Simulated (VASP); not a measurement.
Calculation: PBE GGA, VASP's PBE PAW potentials (set 64) (plane waves; VASP).

The input files of a VASP run:

### INCAR
```
SYSTEM = InN
PREC = Normal
ENCUT = 500
EDIFF = 1E-8
NELM = 100
ALGO = Normal
LREAL = .FALSE.
LASPH = .TRUE.
ISMEAR = 0
SIGMA = 0.01
GGA = PE
LWAVE = .TRUE.
LCHARG = .FALSE.
```

KPOINTS:
```
Automatic mesh
0
Gamma
4 4 4
0 0 0
```

**POSCAR**
```
InN
1.0
  0.0000000000   2.4900000000   2.4900000000
  2.4900000000   0.0000000000   2.4900000000
  2.4900000000   2.4900000000   0.0000000000
In N
1 1
Direct
  0.0000000000   0.0000000000   0.0000000000
  0.2500000000   0.2500000000   0.2500000000
```

POTCAR, in this order: In_d_GW N_GW_new (PBE.64 set). Program: vasp_std.

Unless said otherwise, spin-orbit coupling is left out, though it shifts the bands of the heavy elements here.

Task: Estimate the energy per atom (σ→0), pressure, band gap (on the k-mesh).

Result: 
```yaml
energy per atom (σ→0): -5.322 eV/atom
band gap (on the k-mesh): none (metal, semimetal or under 0.01 eV)
pressure: 5.56 GPa
```

File OSZICAR:
```
...
DAV:  11    -0.106435013888E+02    0.47053E-04   -0.40007E-04   332   0.134E+00    0.362E-02
DAV:  12    -0.106435058940E+02   -0.45052E-05   -0.53351E-05   348   0.102E-01    0.412E-03
DAV:  13    -0.106435054950E+02    0.39897E-06   -0.23089E-06   306   0.293E-02    0.355E-03
DAV:  14    -0.106435054683E+02    0.26731E-07   -0.96038E-08   360   0.862E-03    0.325E-03
DAV:  15    -0.106435055068E+02   -0.38525E-07   -0.10366E-08   194   0.105E-02    0.704E-04
DAV:  16    -0.106435055182E+02   -0.11377E-07   -0.43178E-09   154   0.285E-03    0.626E-05
DAV:  17    -0.106435055214E+02   -0.31775E-08   -0.18308E-09   144   0.251E-03
   1 F= -.10643506E+02 E0= -.10643385E+02  d E =-.241029E-03
```

The compound is InN in the zinc blende structure, a metastable form; wurtzite is the usual one. The cell was not relaxed at this level. The k-mesh is coarse (spacing up to 0.55 per Å, 2π included), so the numbers may not be converged in it.
